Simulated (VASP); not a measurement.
All values below come from r2SCAN meta-GGA, VASP's PBE PAW potentials (set 64) (plane waves; VASP).

A VASP calculation is set up with these files.

POSCAR:
```
AgCl(110) slab
1
    3.9188500928     0.0000000000     0.0000000000
    0.0000000000     5.5420904355     0.0000000000
    0.0000000000     0.0000000000    26.7351720782
Ag Cl
6 6
Direct
  0.0000000000   0.0000000000   0.3245298719
  0.5000000000   0.5000000000   0.3837971433
  0.0000000000   0.0000000000   0.4677225906
  0.5000000000   0.5000000000   0.5322774094
  0.0000000000   0.0000000000   0.6162028567
  0.5000000000   0.5000000000   0.6754701281
  0.5000000000   0.0000000000   0.3917905945
  0.0000000000   0.5000000000   0.3137852483
  0.5000000000   0.0000000000   0.5392405481
  0.0000000000   0.5000000000   0.4607594519
  0.5000000000   0.0000000000   0.6862147517
  0.0000000000   0.5000000000   0.6082094055
```

### INCAR
```
# general
SYSTEM  = AgCl(110) slab
PREC    = Normal
ENCUT   = 400
LREAL   = F
LASPH   = T

# electronic loop
EDIFF   = 1E-6
NELM    = 100
NELMIN  = 4
ALGO    = Normal
LMAXMIX = 4
LMIXTAU = T

# smearing
ISMEAR  = 0
SIGMA   = 0.05

# functional
METAGGA = R2SCAN

# output
LWAVE   = F
LCHARG  = F
LORBIT  = 11
LVHAR   = T

# other
LDIPOL  = T
IDIPOL  = 3
DIPOL   = 0.5 0.5 0.5
```

KPOINTS:
```
K-points
0
Gamma
 5 4 1
0 0 0
```

POTCAR, in this order: Ag Cl (PBE.64 set). Program: vasp_std. Read from the step before: WAVECAR.

What VASP printed:

**OSZICAR**
```
       N       E                     dE             d eps       ncg     rms          rms(c)
DAV:   1    -0.170758045596E+03   -0.17076E+03   -0.11588E-05  1152   0.202E-02    0.171E-03
DAV:   2    -0.170758045154E+03    0.44179E-06   -0.23061E-06  1032   0.902E-03    0.879E-04
DAV:   3    -0.170758046064E+03   -0.91045E-06   -0.18664E-06   888   0.746E-03    0.523E-04
DAV:   4    -0.170758046826E+03   -0.76188E-06   -0.20109E-07   720   0.310E-03
   1 F= -.17075805E+03 E0= -.17075805E+03  d E =-.309210E-14
```

**OUTCAR**
```
------------------------ aborting loop because EDIFF is reached ----------------------------------------
  FORCE on cell =-STRESS in cart. coord.  units (eV):
  Direction    XX          YY          ZZ          XY          YZ          ZX
  --------------------------------------------------------------------------------------
  Total        0.0373355     -5.3221559     -0.8038474      0.0000000      0.0000000      0.0000000
  in kB        0.1030190    -14.6853037     -2.2180378      0.0000000      0.0000000      0.0000000
  external PRESSURE =      -5.6001075 kB  Pullay stress =       0.0000000 kB
  volume of cell :      580.65
      direct lattice vectors                 reciprocal lattice vectors
     3.918850093  0.000000000  0.000000000     0.255176895  0.000000000  0.000000000
     0.000000000  5.542090435  0.000000000     0.000000000  0.180437330  0.000000000
     0.000000000  0.000000000 26.735172078     0.000000000  0.000000000  0.037403911
 POSITION                                       TOTAL-FORCE (eV/Angst)
 -----------------------------------------------------------------------------------
      0.00000      0.00000      8.67636         0.000000      0.000000      0.020726
      1.95943      2.77105     10.26088         0.000000      0.000000     -0.055626
      0.00000      0.00000     12.50464         0.000000      0.000000     -0.007625
      1.95943      2.77105     14.23053         0.000000      0.000000      0.007625
      0.00000      0.00000     16.47429         0.000000      0.000000      0.055626
      1.95943      2.77105     18.05881         0.000000      0.000000     -0.020726
      1.95943      0.00000     10.47459         0.000000      0.000000      0.038035
      0.00000      2.77105      8.38910         0.000000      0.000000      0.036800
      1.95943      0.00000     14.41669         0.000000      0.000000     -0.009492
      0.00000      2.77105     12.31848         0.000000      0.000000      0.009492
      1.95943      0.00000     18.34607         0.000000      0.000000     -0.036800
      0.00000      2.77105     16.26058         0.000000      0.000000     -0.038035
 -----------------------------------------------------------------------------------
    total drift:                               -0.000000      0.000000      0.000000
  FREE ENERGIE OF THE ION-ELECTRON SYSTEM (eV)
  ---------------------------------------------------
  free  energy   TOTEN  =      -170.7580468261 eV

  energy  without entropy=     -170.7580468261  energy(sigma->0) =     -170.75804683

 total charge

# of ion       s       p       d       tot
------------------------------------------
    1        0.186   0.118   9.382   9.686
    2        0.195   0.137   9.392   9.724
    3        0.191   0.132   9.390   9.713
    4        0.191   0.132   9.390   9.713
    5        0.195   0.137   9.392   9.724
    6        0.186   0.118   9.382   9.686
    7        1.609   3.514   0.000   5.124
    8        1.603   3.507   0.000   5.111
    9        1.609   3.512   0.000   5.120
   10        1.609   3.512   0.000   5.120
   11        1.603   3.507   0.000   5.111
   12        1.609   3.514   0.000   5.124
--------------------------------------------------
tot         10.786  21.839  56.328  88.953
```
(Selected blocks of OUTCAR.)

This is a static run at fixed atoms and cell, and its electronic loop converged. The slab isn't fully relaxed: forces of up to 0.056 eV/Å remain.

The cell is a thin slab with vacuum, built from AgCl (rock salt): (110) face.
